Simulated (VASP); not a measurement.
A run of VASP 6.6.1 is set up as follows.

File INCAR:

```
SYSTEM = PmTe
PREC = Accurate
ENCUT = 520
EDIFF = 1E-6
ISMEAR = 0
SIGMA = 0.05
LREAL = .FALSE.
LASPH = .TRUE.
NELM = 120
ALGO = Normal
ISIF = 2
LWAVE = .FALSE.
LCHARG = .FALSE.
ISPIN = 2
MAGMOM = 0 0
LORBIT = 11
LMAXMIX = 6
GGA = PS
NBANDS = 22
```

File KPOINTS:

```
regular mesh
0
G
  5 5 5
  0 0 0
```

File POSCAR:

```
PmTe
1.0
    3.7629149800      0.0000000000      0.0000000000
    0.0000000000      3.7629149800      0.0000000000
    0.0000000000      0.0000000000      3.7629149800
Pm Te
1 1
Direct
    0.0000000000      0.0000000000      0.0000000000
    0.5000000000      0.5000000000      0.5000000000
```

Potentials or basis: VASP PAW PBE potentials, release 64 (Pm, Te).

Launch:

```bash
$ cat potpaw_PBE.64/Pm/POTCAR potpaw_PBE.64/Te/POTCAR > POTCAR
$ mpirun -np 1 vasp_std > vasp.out
```

(1) Estimate the net moment.

(2) Predict the site moments.

(3) Estimate the band gap on the k mesh.

(4) Predict the pressure.

## Answers

(1) -0.06 μB per cell.

(2) Pm -0.19; Te -0.00 μB.

(3) none (metal or under the smearing width).

(4) 0.2 GPa.

Caveat: the magnetic or orbital state may not be the lowest; the PAW data sets were made with another functional, which shifts forces and pressure a little; spin-orbit coupling is left out, which moves the levels of the heavy elements; without U or exact exchange the f levels are misplaced, which can close gaps and shift moments and volumes.

Time and hardware: the PBEsol single point behind this (2 atoms in its input) took 2.8 min (wall time) on one MPI rank of Intel Xeon Platinum 8259CL (Skylake/Cascade Lake). The host was shared, so the time is rough.
